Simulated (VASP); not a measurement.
Method: HSE06 screened hybrid, VASP's PBE PAW potentials (set 64) (plane waves; VASP 6.6.1).

A VASP calculation is set up with these files.

### POSCAR
```
C3Si5
1
    4.3203639023    -0.2849197543     0.0000000000
   -0.2849197543     4.3203639023     0.0000000000
    0.0000000000     0.0000000000     5.3472472539
C Si
3 5
Direct
  0.0196002203   0.0196002203   0.0201294260
  0.2500000000   0.2500000000   0.1683806289
  0.4803997797   0.4803997797   0.0201294260
  0.7500000000   0.7500000000   0.2345251589
  0.4442398814   0.0557601186   0.4594155722
  0.7500000000   0.2500000000   0.8190021079
  0.0557601186   0.4442398814   0.4594155722
  0.2500000000   0.7500000000   0.8190021079
```

KPOINTS:
```
Automatic
0
Gamma
  4 4 4
0 0 0
```

**INCAR**
```
AEXX  =  0.25
ALGO  =  Normal
EDIFF  =  1E-6
ENCUT  =  500
GGA  =  PE
HFSCREEN  =  0.2
ISIF  =  2
ISMEAR  =  0
ISYM  =  3
LASPH  =  .True.
LCHARG  =  .False.
LHFCALC  =  .True.
LREAL  =  .False.
LWAVE  =  .False.
NELM  =  60
PREC  =  Accurate
PRECFOCK  =  Fast
SIGMA  =  0.05
SYSTEM  =  C3Si5
```

POTCAR, in this order: C Si (PBE.64 set). Program: vasp_std. Read from the step before: WAVECAR.

Output of the run:

File OSZICAR:
```
       N       E                     dE             d eps       ncg     rms          rms(c)
DAV:   1    -0.588046687544E+02   -0.58805E+02   -0.12835E+00   882   0.772E+00    0.528E+00
DAV:   2    -0.588147374375E+02   -0.10069E-01   -0.39534E-02  1018   0.123E+00    0.351E+00
DAV:   3    -0.588117724134E+02    0.29650E-02   -0.27685E-03  1066   0.318E-01    0.208E+00
DAV:   4    -0.588106543033E+02    0.11181E-02   -0.84816E-04  1048   0.162E-01    0.118E+00
DAV:   5    -0.588102963922E+02    0.35791E-03   -0.20653E-04  1023   0.809E-02    0.673E-01
DAV:   6    -0.588101851270E+02    0.11127E-03   -0.72090E-05  1023   0.509E-02    0.381E-01
DAV:   7    -0.588101516889E+02    0.33438E-04   -0.19990E-05  1053   0.275E-02    0.216E-01
DAV:   8    -0.588101415923E+02    0.10097E-04   -0.52103E-06  1000   0.145E-02    0.123E-01
DAV:   9    -0.588101388230E+02    0.27693E-05   -0.16072E-06   631   0.834E-03    0.704E-02
DAV:  10    -0.588101382571E+02    0.56595E-06   -0.72241E-07   591   0.575E-03
   1 F= -.58810138E+02 E0= -.58809107E+02  d E =-.206262E-02
```

### OUTCAR
```
------------------------ aborting loop because EDIFF is reached ----------------------------------------
  FORCE on cell =-STRESS in cart. coord.  units (eV):
  Direction    XX          YY          ZZ          XY          YZ          ZX
  --------------------------------------------------------------------------------------
  Total       -2.3349036     -2.3349036     -2.0508401     -0.5171790     -0.0000000      0.0000000
  in kB      -37.6445014    -37.6445014    -33.0646850     -8.3382228     -0.0000000      0.0000000
  external PRESSURE =     -36.1178960 kB  Pullay stress =       0.0000000 kB
  volume of cell :       99.38
      direct lattice vectors                 reciprocal lattice vectors
     4.320363902 -0.284919754  0.000000000     0.232473044  0.015331154  0.000000000
    -0.284919754  4.320363902  0.000000000     0.015331154  0.232473044  0.000000000
     0.000000000  0.000000000  5.347247254     0.000000000  0.000000000  0.187012112
 POSITION                                       TOTAL-FORCE (eV/Angst)
 -----------------------------------------------------------------------------------
      0.07910      0.07910      0.10764         0.070443      0.070443     -0.080856
      1.00886      1.00886      0.90037         0.000000     -0.000000      0.178560
      1.93863      1.93863      0.10764        -0.070443     -0.070443     -0.080856
      3.02658      3.02658      1.25406         0.000000     -0.000000     -0.133981
      1.90339      0.11433      2.45661        -0.034216      0.034216     -0.084752
      3.16904      0.86640      4.37941         0.000000     -0.000000      0.143319
      0.11433      1.90339      2.45661         0.034216     -0.034216     -0.084752
      0.86640      3.16904      4.37941         0.000000     -0.000000      0.143319
 -----------------------------------------------------------------------------------
    total drift:                                0.000003      0.000002     -0.000113
  FREE ENERGIE OF THE ION-ELECTRON SYSTEM (eV)
  ---------------------------------------------------
  free  energy   TOTEN  =       -58.8101382571 eV

  energy  without entropy=      -58.8080756348  energy(sigma->0) =      -58.80910695

  exchange ACFDT corr.  =         0.00000000  see jH, gK, PRB 81, 115126
```
(Selected blocks of OUTCAR.)

The cell's shape comes from a PBE relaxation.
